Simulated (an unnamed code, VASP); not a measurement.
## Two plane-wave programs on RbAg

```xyz
2
Lattice="0.0000 3.2807 3.2807 3.2807 0.0000 3.2807 3.2807 3.2807 0.0000" Properties=species:S:1:pos:R:3 pbc="T T T"
Rb    0.0000    0.0000    0.0000
Ag    3.2807    3.2807    3.2807
```

Alike in both runs: task relaxation of cell and atoms; functional PBE; k mesh 7 × 7 × 7; no spin polarisation.

|  | VASP | unnamed code |
| --- | --- | --- |
| version | VASP 6.6.1 | unnamed code |
| potentials or method | VASP PAW PBE potentials, release 64 (Rb_sv, Ag) | PAW plane waves |
| plane-wave cutoff (eV) | 600 | 420 |
| occupations | fermi-dirac, width 0.1 eV | fermi-dirac |
| valence electrons in the cell | 20 | 28 |

```csv
,VASP,unnamed code,unnamed code less VASP
relaxed volume (Å³/atom),50.34,50.26,-0.077
relaxed cell length with the largest relative difference (Å),5.222,5.219,-0.0027
energy change over the relaxation (meV/atom),-171,-170,+0.5
```

The two sets of potentials don't hold the same shells in valence.

Caveats: the volume moved by over 15 %. A k mesh can miss the band edges.

How long it took:

|  | VASP | unnamed code |
| --- | --- | --- |
| wall time | not given | 10 s |
| run on | 1 core | 2 threads |
| processor | Intel Xeon Platinum 8175M (Skylake/Cascade Lake) | Arm Neoverse V2 |
| launch command | `mpirun -np 1 vasp_std > vasp.out` | `dft run input.yaml --threads 2 --pin off --max-ram 3584MiB --backend cpu --events-out ev --progress --plain --runs-dir out` |

Each time is that of a single run on a shared host, so it is rough. The unnamed code's time covers its whole relaxation, of 8 steps. The unnamed code was a development build. These times show the scale of the cost.
